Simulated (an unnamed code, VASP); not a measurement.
# GaAs (GaAs, zinc blende, strained to GaAs (110)) in two plane-wave programs

One calculation is typed for both programs; each brings its own data sets. How far apart do they land? The cell is taken from a series of runs on this material, whose earlier steps may have relaxed, scaled, displaced or heated it; both programs get it as it stands.

Main program and level: unnamed code; plane waves, with VASP 6.6.1 beside it; HSE06.

## (1) The structure

It takes space group F-43m (No. 216, cubic). Conventional cell: a = 5.656 Å, b = 5.656 Å, c = 5.656 Å, α = 90.00°, β = 90.00°, γ = 90.00°. Ga has 4 As at 2.45 Å nearest. As has 4 Ga at 2.45 Å nearest. Farther neighbours are not listed. That group holds within 0.01 Å; judged at 0.001 Å it is Imm2 (No. 44).

## (2) the unnamed code: single point, HSE06

The unnamed code runs on its default PAW (the set named soft_2) files.

With cell and atoms fixed, the geometry can't cause a difference; cores, projectors, grids and the points listed under the comparison can.

Contents of input.yaml:

```yaml
crystal:
  lattice:
    - [3.997274634, 0.0, 0.0]
    - [0.0, 5.653, 0.0]
    - [0.0, 0.0, 4.0044470577]
  atoms:
    - { symbol: Ga, position: [0.0, 0.0001698806, 0.0] }
    - { symbol: As, position: [0.5, 0.7498301194, 0.0] }
    - { symbol: Ga, position: [0.5, 0.5001698806, 0.5] }
    - { symbol: As, position: [0.0, 0.2498301194, 0.5] }
hamiltonian:
  xc: hse06
  pseudopotentials: { kind: paw, frozen_core: stored }
kpoints:
  mp_grid: { grid: [6, 4, 6] }
scf:
  occupations: { method: fixed }
  convergence: { dr2_threshold: 1.0e-09 }
output:
  eigenvalues: true
checkpoint:
  write: h2.a.run
  compress: false
  write_wavefunctions: false
```

Launch:

```sh
> dft run input.yaml --threads 8 --pin off --max-ram 16384MiB --backend cpu --events-out ev --progress --plain --runs-dir out
```

Numbers of over 12 decimals in the logs are rounded to 6 here.

Output:

```text
Engine: dft, x86_64-unknown-linux-gnu
Pseudopotentials: kind: paw
Pseudopotential: Ga, paw, valence charge 13, recommended cutoff 420 eV (normal), Ga.paw
Pseudopotential: As, paw, valence charge 15, recommended cutoff 420 eV (normal), As.paw
Functional definition: HSE06
  parameter a = 0.25
  parameter omega = 0.11/bohr
  exchange = pbe_x - a*pbe_x_sr(omega) + a*exact_x_sr(omega)
  correlation = pbe_c
davidson cushion auto → on  (no smearing: the cushion is to keep the highest requested band from converging to the state above it; pin scf.eigensolver.cushion to override)
Crystal: 4 atoms, lattice volume = 90.487 Å³
Basis set: ecut = 420 eV, 1787 PW (Γ)
Bands: 34, of which v1, the nominal top of the filled ones, is band 28 counted from 1 (27 counted from 0)
Symmetry: 8 space group operations
Space group: Imm2 (ITA 44), of the structure as read, at distance tolerance 4.5e-5 Å
k-points: 48 of 144 (time reversal used)
Non-local potential: Ga, projectors of the file, l = 0: 2, l = 1: 2, l = 2: 3, l = 3: 1
Non-local potential: As, projectors of the file, l = 0: 2, l = 1: 2, l = 2: 3, l = 3: 1
PAW form: soft (Blöchl's): semilocal exchange-correlation on the pseudo side does not see the compensation charge
PAW frozen core: Ga, as the file was generated: the input asks for it (`frozen_core: stored`)
PAW frozen core: As, as the file was generated: the input asks for it (`frozen_core: stored`)
PAW one-centre angular grid: Ga, 590 points (default); XC on 64 Gauss nodes
PAW one-centre angular grid: As, 590 points (default); XC on 64 Gauss nodes
Initial density: superposition of atomic densities (neutral atoms: chi_scale 0, normalization atom), corrected by the library's trained network
Initial wavefunctions: pseudopotential atomic-orbital guess
Functional: x = pbe(κ = 0.804, μ = 0.219515), c = pbe(β = 0.066725), warm-up for x = pbe(κ = 0.804, μ = 0.219515) + 0.25 (exact − pbe) at short range (hse, ω = 0.207870 Å⁻¹), c = pbe(β = 0.066725); HSE06 as pw.x's `hse` composes it (authors' and Libxc's form: `xc: wpbeh`)
SCF iter   1: F=—  HF=-17279.662308 eV  |F-HF|=—  |Δ(HF+E_count)|=         —  Δρ=1.62e-3  dr2=4.31e-3  ethr=1.77e-3  ⟨swp⟩=6.4  Hψ=6645  notcnv=0
preconditioner: auto → none  [insulator: Δε(μ)=0.490 eV  Ē_g=14.670 eV  n_scr=28 (ndim 8)  ℏωp=23.4 eV  f_vac=0.090]
iter 2 solved again at ethr=5.34e-7 eV; its pass at ethr=7.70e-6 eV (dr2=2.99e-4 eV) is discarded
SCF iter   2: F=—  HF=-17279.661982 eV  |F-HF|=—  |Δ(HF+E_count)|=   3.26e-4  Δρ=4.95e-4  dr2=3.00e-4  ethr=5.34e-7  ⟨swp⟩=2.9  Hψ=8564  notcnv=0  defer=4
SCF iter   3: F=—  HF=-17279.662029 eV  |F-HF|=—  |Δ(HF+E_count)|=   4.72e-5  Δρ=2.31e-4  dr2=5.88e-5  ethr=5.34e-7  ⟨swp⟩=3.1  Hψ=4797  notcnv=0  defer=3
SCF iter   4: F=-17279.662070 eV  HF=-17279.662069 eV  |F-HF|=8.65e-7  |Δ(HF+E_count)|=   3.93e-5  Δρ=7.70e-5  dr2=3.50e-6  ethr=1.05e-7  ⟨swp⟩=3.2  Hψ=4765  notcnv=0
SCF 1 stopped early in 4 iterations: F = -17279.662070 eV  dr2 = 3.50e-6
  greatest PAW one-centre occupation: 0.999 electrons in one spin orbital (limit 2), on the As atom at site 3 (counted from 0), in its partial waves of l = 2
Initial density: handed on by an earlier stage of this run
Initial wavefunctions: those handed on with the density
Functional: x = pbe(κ = 0.804, μ = 0.219515) + 0.25 (exact − pbe) at short range (hse, ω = 0.207870 Å⁻¹), c = pbe(β = 0.066725); HSE06 as pw.x's `hse` composes it (authors' and Libxc's form: `xc: wpbeh`)
Exchange kernel: α = 0.2500, screened, ω = 0.2079 Å⁻¹, Wigner–Seitz truncation, v(0) = 1046.7076 eV·Å³, q-mesh 6×4×6, nearest image of the exchange supercell L = 22.61 Å, pair-density grid 18×24×18, without the augmentation charges, whose exchange is taken in its separable form by FFT convolution over the k-point mesh (sized by the pseudopotential files, 27×40×27 at the most), smooth part of the exact exchange by density-matrix convolution
Frozen-core exchange: fock
SCF iter   1: F=—  HF=-17283.213004 eV  |F-HF|=—  |Δ(HF+E_count)|=         —  Δρ=1.29e-2  dr2=5.80e-2  ethr=6.25e-8  ⟨swp⟩=7.8  Hψ=9511  notcnv=0
preconditioner: auto → none  [insulator: Δε(μ)=1.279 eV  Ē_g=17.325 eV  n_scr=28 (ndim 8)  ℏωp=23.4 eV  f_vac=0.082]
SCF iter   2: F=—  HF=-17283.173743 eV  |F-HF|=—  |Δ(HF+E_count)|=   3.93e-2  Δρ=2.86e-3  dr2=4.74e-3  ethr=6.25e-8  ⟨swp⟩=5.1  Hψ=7548  notcnv=0
SCF iter   3: F=—  HF=-17283.192612 eV  |F-HF|=—  |Δ(HF+E_count)|=   1.89e-2  Δρ=3.19e-3  dr2=3.03e-3  ethr=6.25e-8  ⟨swp⟩=5.0  Hψ=7316  notcnv=0
SCF iter   4: F=—  HF=-17283.192292 eV  |F-HF|=—  |Δ(HF+E_count)|=   3.19e-4  Δρ=1.13e-3  dr2=4.94e-4  ethr=6.25e-8  ⟨swp⟩=4.0  Hψ=6091  notcnv=0
SCF iter   5: F=—  HF=-17283.192319 eV  |F-HF|=—  |Δ(HF+E_count)|=   2.71e-5  Δρ=4.56e-5  dr2=3.87e-5  ethr=6.25e-8  ⟨swp⟩=4.0  Hψ=4983  notcnv=0
SCF iter   6: F=—  HF=-17283.192698 eV  |F-HF|=—  |Δ(HF+E_count)|=   3.79e-4  Δρ=2.36e-4  dr2=2.13e-5  ethr=6.83e-9  ⟨swp⟩=4.6  Hψ=5997  notcnv=0
SCF iter   7: F=-17283.192682 eV  HF=-17283.192683 eV  |F-HF|=4.10e-7  |Δ(HF+E_count)|=   1.54e-5  Δρ=1.89e-5  dr2=7.45e-7  ethr=6.83e-9  ⟨swp⟩=4.0  Hψ=5233  notcnv=0
SCF 2 stopped early in 7 iterations: F = -17283.192682 eV  dr2 = 7.45e-7
hybrid outer 1: dexx = +2.209e-2 eV, tail = 1.87e-4 eV
Exchange kernel: α = 0.2500, screened, ω = 0.2079 Å⁻¹, Wigner–Seitz truncation, v(0) = 1046.7076 eV·Å³, q-mesh 6×4×6, nearest image of the exchange supercell L = 22.61 Å, pair-density grid 18×24×18, without the augmentation charges, whose exchange is taken in its separable form by FFT convolution over the k-point mesh (sized by the pseudopotential files, 27×40×27 at the most), smooth part of the exact exchange by density-matrix convolution
Frozen-core exchange: fock
SCF iter   1: F=—  HF=-17283.192838 eV  |F-HF|=—  |Δ(HF+E_count)|=         —  Δρ=7.11e-5  dr2=5.10e-6  ethr=1.67e-6  ⟨swp⟩=3.0  Hψ=3722  notcnv=0
preconditioner: auto → none  [insulator: Δε(μ)=1.388 eV  Ē_g=17.155 eV  n_scr=28 (ndim 8)  ℏωp=23.4 eV  f_vac=0.081]
SCF iter   2: F=—  HF=-17283.192840 eV  |F-HF|=—  |Δ(HF+E_count)|=   2.04e-6  Δρ=3.19e-5  dr2=1.32e-6  ethr=6.18e-9  ⟨swp⟩=4.0  Hψ=6652  notcnv=0
SCF iter   3: F=—  HF=-17283.192842 eV  |F-HF|=—  |Δ(HF+E_count)|=   2.00e-6  Δρ=1.60e-5  dr2=2.54e-7  ethr=8.39e-10  ⟨swp⟩=4.0  Hψ=5345  notcnv=0
iter 4 solved again at ethr=2.04e-11 eV; its pass at ethr=4.31e-10 eV (dr2=1.14e-8 eV) is discarded
SCF iter   4: F=—  HF=-17283.192842 eV  |F-HF|=—  |Δ(HF+E_count)|=   4.55e-7  Δρ=3.08e-6  dr2=1.20e-8  ethr=2.04e-11  ⟨swp⟩=3.0  Hψ=7919  notcnv=0
SCF iter   5: F=—  HF=-17283.192842 eV  |F-HF|=—  |Δ(HF+E_count)|=   8.43e-8  Δρ=1.59e-6  dr2=2.82e-9  ethr=2.03e-11  ⟨swp⟩=4.1  Hψ=5832  notcnv=0  defer=1
SCF iter   6: F=-17283.192842 eV  HF=-17283.192842 eV  |F-HF|=2.80e-10  |Δ(HF+E_count)|=   1.05e-8  Δρ=2.56e-7  dr2=3.96e-11  ethr=4.47e-12  ⟨swp⟩=4.1  Hψ=5968  notcnv=0  defer=1
SCF 3 converged in 6 iterations: F = -17283.192842 eV  dr2 = 3.96e-11
hybrid outer 2: dexx = +2.570e-6 eV, tail = 7.32e-8 eV, Δε = 3.03e-3 eV (about 1.48e-4 eV left of the loop's levels)
hybrid SCF converged: 2 outer / 13 inner (+4 warm-up), last move |dexx| = 2.57e-6 eV, tail = 7.32e-8 eV
Stability not checked: this state was not tested for a lower state beside it, because the functional holds exact exchange (a hybrid, or Hartree-Fock), whose exchange loop this test does not read (fock_operator; see scf.lower_state_search)
Free energy (F): -17283.192842 eV
Frozen-core exchange: fock
Harris-Foulkes:  -17283.192842 eV  (|F-HF|=2.80e-10)
Internal energy: -17283.192842 eV  (E = F + TS)
E sigma→0 (E₀):  -17283.192842 eV
Fermi energy:    7.765147 eV
--- Per-component energies (eV) ---
  E_band       = -777.054880
  E_kinetic    = 435.320398
  E_local      = -7846.111650  (includes V_loc(G=0)·N_el)
  E_nonlocal   = -488.547031
  E_hartree    = 3960.579065
  E_xc         = -238.754938
  E_vxc        = -219.987917  (∫ρ·V_xc dr)
  E_exx        = -218.723672  (= α·E_x^exact, valence–valence)
  E_paw        = -7492.053081  (= ΣΔE_a)
  E_vpaw       = -141.440103  (= ΣTr[D̂ρ^β])
  E_aug_tail   = -0.000274  (compensation charges beyond the density's cutoff)
  E_ewald      = -5394.901657
  E_smearing   = -0.000000  (= −TS)
  E_closure    = -0.000000  (closes the sum)
  Σ components = -17283.192842   (vs F -17283.192842, Δ=0.00e0)
--- Band table (eV; the first three rows and the last of 48) ---
  k-point 0: bands = [... 24 lower, 4.8559, 7.7463, 7.7641, 7.7651, 9.1537, 9.8129, 10.0733, 12.2806, ... 2 higher]
  k-point 1: bands = [... 24 lower, 5.0653, 5.7073, 7.0498, 7.6392, 10.1486, 10.4684, 11.6689, 12.3527, ... 2 higher]
  k-point 2: bands = [... 24 lower, 3.4582, 5.5376, 5.6473, 7.1968, 10.7099, 11.2240, 13.0476, 13.2220, ... 2 higher]
  k-point 47: bands = [... 24 lower, 3.9200, 3.9200, 4.1590, 4.1590, 13.2149, 13.2149, 13.3843, 13.3843, ... 2 higher]
```

It took 30 s on 8 threads of Intel Xeon at 2.70GHz, shared host; peak memory 4.1 GiB.

## (3) VASP: single point, HSE06

The same cell, functional and mesh now go to VASP, with its own data sets.

Lines of VASP's logs that name or quote its potential files are left out.

The run reads the wave functions of an earlier VASP run, which isn't shown here.

Contents of INCAR:

```
SYSTEM = GaAs
PREC = Accurate
ENCUT = 400
EDIFF = 1E-06
NELM = 100
ISMEAR = 0
SIGMA = 0.01
LREAL = .FALSE.
ALGO = Normal
LHFCALC = .TRUE.
AEXX = 0.25
GGA = PE
HFSCREEN = 0.208
LASPH = .TRUE.
NBANDS = 24
PRECFOCK = Fast
LORBIT = 11
LWAVE = .FALSE.
LCHARG = .FALSE.
KPAR = 16
ISIF = 2
```

Contents of POSCAR:

```
GaAs
1.0
    3.9972746340      0.0000000000      0.0000000000
    0.0000000000      5.6530000000      0.0000000000
    0.0000000000      0.0000000000      4.0044470577
Ga As
2 2
Direct
    0.0000000000      0.0001698806      0.0000000000
    0.5000000000      0.5001698806      0.5000000000
    0.5000000000      0.7498301194      0.0000000000
    0.0000000000      0.2498301194      0.5000000000
```

Contents of KPOINTS:

```
Automatic mesh
0
Gamma
6 4 6
0 0 0
```

Potentials, in the order of the species: Ga_d and As (PBE family, release 64).

Launch:

```sh
> mpirun -np 16 vasp_std
```

Output:

```text
[banner, memory and clock lines left out]
running   16 mpi-ranks, on    1 nodes
 distrk:  each k-point on    1 cores,   16 groups
 distr:  one band on    1 cores,    1 groups

 POSCAR found type information on POSCAR GaAs
 POSCAR found :  2 types and       4 ions
|                                                                             |
|           W    W    AA    RRRRR   N    N  II  N    N   GGGG   !!!           |
|           W    W   A  A   R    R  NN   N  II  NN   N  G    G  !!!           |
|           W    W  A    A  R    R  N N  N  II  N N  N  G       !!!           |
|           W WW W  AAAAAA  RRRRR   N  N N  II  N  N N  G  GGG   !            |
|           WW  WW  A    A  R   R   N   NN  II  N   NN  G    G                |
|           W    W  A    A  R    R  N    N  II  N    N   GGGG   !!!           |
|                                                                             |
|     For optimal performance we recommend to set                             |
|       NCORE = 2 up to number-of-cores-per-socket                            |
|     NCORE specifies how many cores store one orbital (NPAR=cpu/NCORE).      |
|     This setting can greatly improve the performance of VASP for DFT.       |
|     The default, NCORE=1 might be grossly inefficient on modern             |
|     multi-core architectures or massively parallel machines. Do your        |
|     Unfortunately you need to use the default for GW and RPA                |
|     calculations (for HF NCORE is supported but not extensively tested      |
|     yet).                                                                   |
|                                                                             |

 LDA part: xc-table for (Slater+PW92), standard interpolation
 found WAVECAR, reading the header
 POSCAR, INCAR and KPOINTS ok, starting setup
 FFT: planning ... GRIDC
 FFT: planning ... GRID_SOFT
 FFT: planning ... GRID
 reading WAVECAR
 the WAVECAR file was read successfully
 initial charge from wavefunction
 entering main loop
       N       E                     dE             d eps       ncg     rms          rms(c)
DAV:   1    -0.197127023280E+02   -0.19713E+02   -0.15659E+00  3432   0.203E+01    0.266E+00
DAV:   2    -0.197157826202E+02   -0.30803E-02   -0.18161E-01  2936   0.476E+00    0.213E+00
DAV:   3    -0.197123332439E+02    0.34494E-02   -0.16998E-02  3536   0.158E+00    0.135E+00
DAV:   4    -0.197112744928E+02    0.10588E-02   -0.22313E-03  2816   0.462E-01    0.788E-01
DAV:   5    -0.197109385085E+02    0.33598E-03   -0.33422E-04  2720   0.132E-01    0.455E-01
DAV:   6    -0.197108397455E+02    0.98763E-04   -0.71471E-05  2784   0.601E-02    0.262E-01
DAV:   7    -0.197108055040E+02    0.34242E-04   -0.13960E-05  2536   0.290E-02    0.148E-01
DAV:   8    -0.197107936447E+02    0.11859E-04   -0.42481E-06  2344   0.141E-02    0.827E-02
DAV:   9    -0.197107898028E+02    0.38419E-05   -0.17842E-06  2128   0.862E-03    0.452E-02
DAV:  10    -0.197107887678E+02    0.10350E-05   -0.57799E-07  1352   0.515E-03    0.250E-02
DAV:  11    -0.197107885719E+02    0.19588E-06   -0.27362E-07  1336   0.403E-03
   1 F= -.19710789E+02 E0= -.19710789E+02  d E =-.379635E-13
```

Parts of OUTCAR (step 3):

```text
ion  position               nearest neighbor table
   1  0.000  0.000  0.000-   3 2.45   3 2.45   4 2.45   4 2.45
   2  0.500  0.500  0.500-   4 2.45   4 2.45   3 2.45   3 2.45
   3  0.500  0.750  0.000-   1 2.45   1 2.45   2 2.45   2 2.45
   4  0.000  0.250  0.500-   2 2.45   2 2.45   1 2.45   1 2.45

  LATTYP: Found a simple orthorhombic cell.
 ALAT       =     3.9972746340
 B/A-ratio  =     1.0017943285
 C/A-ratio  =     1.4142135624

 Subroutine GETGRP returns: Found  4 space group operations
 (whereof  4 operations were pure point group operations)

The static configuration has the point symmetry C_2v.

 Found     48 irreducible k-points:

   k-points           NKPTS =     48   k-points in BZ     NKDIM =    144   number of bands    NBANDS=     24

   dimension x,y,z NGX =    28 NGY =   40 NGZ =   28
   dimension x,y,z NGXF=    56 NGYF=   80 NGZF=   56

   ENCUT  =  400.0 eV  29.40 Ry    5.42 a.u.   6.52  9.22  6.53*2*pi/ulx,y,z

   NELECT =      36.0000    total number of electrons

 k-points in reciprocal lattice and weights: Automatic mesh
   0.00000000  0.00000000  0.00000000       0.007
   0.16666667  0.00000000  0.00000000       0.014
   0.33333333  0.00000000  0.00000000       0.014
   0.50000000  0.00000000  0.00000000       0.007
   0.00000000  0.25000000  0.00000000       0.014
   0.16666667  0.25000000  0.00000000       0.028
   0.33333333  0.25000000  0.00000000       0.028
   0.50000000  0.25000000  0.00000000       0.014
   0.00000000  0.50000000  0.00000000       0.007
[...]
0.33333333  0.50000000  0.50000000       0.014
   0.50000000  0.50000000  0.50000000       0.007

  exchange ACFDT corr.  =         0.00000000  see jH, gK, PRB 81, 115126

 average (electrostatic) potential at core
       1 -59.4275       2 -59.4275       3 -46.6275       4 -46.6275

 E-fermi :   3.5464

 k-point     1 :       0.0000    0.0000    0.0000
  band No.  band energies     occupation
    ...
     14       0.5784      2.00000
     15       0.6015      2.00000
     16       3.4817      2.00000
     17       3.4995      2.00000
     18       3.5005      2.00000
     19       4.8890      0.00000
     20       5.5613      0.00000
     21       5.8197      0.00000
     22       8.0234      0.00000
     23       8.0343      0.00000
    ...

 k-point     2 :       0.1667    0.0000    0.0000
  band No.  band energies     occupation
    ...
     14      -0.2382      2.00000
     15       0.7881      2.00000
     16       1.4600      2.00000
     17       2.7942      2.00000
     18       3.3583      2.00000
     19       5.8651      0.00000
     20       6.1840      0.00000
     21       7.4518      0.00000
     22       8.0926      0.00000
     23       8.2561      0.00000
    ...

 k-point     3 :       0.3333    0.0000    0.0000
  band No.  band energies     occupation
    ...
     14      -0.8530      2.00000
     15      -0.7893      2.00000
     16       1.2883      2.00000
     17       1.3709      2.00000
     18       2.9190      2.00000
     19       6.4269      0.00000
     20       6.9329      0.00000
     21       8.7696      0.00000
     22       8.9495      0.00000
     23      10.0395      0.00000
    ...

  Total        0.4364212      0.3264508      0.3285911      0.0000000      0.0000000      0.0000000
  in kB        7.7273550      5.7801996      5.8180954      0.0000000      0.0000000      0.0000000
  external PRESSURE =       6.4418833 kB  Pullay stress =       0.0000000 kB

  energy-cutoff  :      400.00
  volume of cell :       90.49
      direct lattice vectors                 reciprocal lattice vectors
     3.997274634  0.000000000  0.000000000     0.250170452  0.000000000  0.000000000
     0.000000000  5.653000000  0.000000000     0.000000000  0.176897223  0.000000000
     0.000000000  0.000000000  4.004447058     0.000000000  0.000000000  0.249722368

 POSITION                                       TOTAL-FORCE (eV/Angst)
 -----------------------------------------------------------------------------------
      0.00000      0.00096      0.00000         0.000000     -0.005313      0.000000
      1.99864      2.82746      2.00222         0.000000     -0.005313     -0.000000
      1.99864      4.23879      0.00000         0.000000      0.005313      0.000000
      0.00000      1.41229      2.00222         0.000000      0.005313      0.000000
 -----------------------------------------------------------------------------------
    total drift:                               -0.000001     -0.000140      0.000001

  FREE ENERGIE OF THE ION-ELECTRON SYSTEM (eV)
  ---------------------------------------------------
  free  energy   TOTEN  =       -19.7107885719 eV

  energy  without entropy=      -19.7107885719  energy(sigma->0) =      -19.71078857

 total charge
# of ion       s       p       d       tot
------------------------------------------
    1        0.841   0.799  10.010  11.650
    2        0.841   0.799  10.010  11.650
    3        1.219   1.645   0.032   2.896
    4        1.219   1.645   0.032   2.896
--------------------------------------------------
tot          4.120   4.888  20.083  29.091

[... 3 further parts left out ...]
```

The run ends at a pressure of 0.64 GPa, with forces up to 0.0053 eV/Å.

## (4) Comparison

Known differences besides the potentials themselves: exact exchange at q = 0 is treated differently, which shows on coarse meshes; fixed occupations in the unnamed code, narrow Gaussian smearing in VASP; the data sets hold 56 valence electrons in the unnamed code (on its default PAW (the set named soft_2) files) and 36 in VASP; the cutoff is 420 eV in the unnamed code and 400 eV in VASP; VASP takes a coarser grid for exact exchange (PRECFOCK = Fast). Total energies have different zeros and are not compared.

Both answers:

| quantity | unnamed code | VASP | difference |
| --- | --- | --- | --- |
| gap on the k mesh (eV) | 1.389 | 1.389 | 0.000 |

A gap on the mesh is an upper bound, since the band edges may lie between its points.

## (5) Summary of results

```yaml
difference_in_gap_on_the_k_mesh_single_point_hse06: 9.0e-5 eV
```

What this shows: The difference in gap on the k mesh is 9.0e-5 eV (single point, HSE06), within the 0.08 eV picked in this series as the mark of a large difference. The data sets hold unlike numbers of valence electrons (56 in the unnamed code and 36 in VASP), so part of the differences may come from the potentials. Such differences can come from data sets, numerical settings and the points named under the comparisons, not from the functional's error against experiment.

[Lines on the potential files, build, host, timing and source positions are cut from VASP's logs without a mark.]

[Logs are printed without paths, hosts, clocks, repeated set-up lines and the standing remarks that a program may print on its own settings, such as how far it seeks lower states.]

[Hosts, paths, dates, database ids (printed as entryN), source tags and the programs' standing remarks are cut or masked in the printed files.]

[VASP runs that did not converge can be left out without a line of their own.]
